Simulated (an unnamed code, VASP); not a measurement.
# Two plane-wave programs on TaTeSe

```
CELL_PARAMETERS angstrom
3.52195 0.00000 0.00000
-1.76097 3.05010 0.00000
0.00000 0.00000 32.00000
ATOMIC_POSITIONS crystal
Ta 0.00000 0.00000 0.50300
Se 0.33333 0.66667 0.55383
Te 0.66667 0.33333 0.44316
```

The cell was built by a generator and needn't be a form met in nature.

Alike in both runs: functional PBE; dispersion D3(BJ); k mesh 6 × 6 × 1; occupations gaussian, width 0.1 eV; no spin polarisation.

The unnamed code relaxed the structure, and its values are those at the end. VASP's run is a single point on that final structure, the one shown.

|  | VASP | unnamed code |
| --- | --- | --- |
| version | VASP 6.6.1 | unnamed code |
| potentials or method | VASP PAW PBE potentials, release 64 (Ta_pv, Se, Te) | scalar-relativistic, plane waves, PAW |
| plane-wave cutoff (eV) | 520 | 420 |
| valence electrons in the cell | 23 | 45 |

The unnamed code gave:

| Item | Value |
| --- | --- |
| gap on the k mesh at the Fermi level (eV) | none |
| rms of the force components (eV/Å) | 0.001 |

Q: What did VASP give for the same quantities?

A: gap on the k mesh at the Fermi level (eV): none; rms of the force components (eV/Å): 0.011.

A gap of «none» marks a metal or a gap that the smearing closes. With one functional, cell and mesh, what is left measures potentials, basis and numerics. The two sets of potentials don't hold the same shells in valence.

The runs have no spin-orbit coupling, so splittings on Ta, Te are missing.

Cost of the runs:

|  | unnamed code | VASP |
| --- | --- | --- |
| wall time | 83 s | not given |
| run on | 1 thread | 1 core |
| processor | Arm Neoverse V1 | Intel Xeon Platinum 8559C (Emerald Rapids) |
| launch command | `dft run input.yaml --threads 1 --pin off --max-ram 3072MiB --backend cpu --events-out ev --progress --plain --runs-dir out` | `mpirun -np 1 vasp_std > vasp.out` |

Each time is that of a single run on a host shared with other jobs, which can slow it. The unnamed code's time covers its whole relaxation, of 8 steps. The unnamed code was a development build. These times show the scale of the cost.
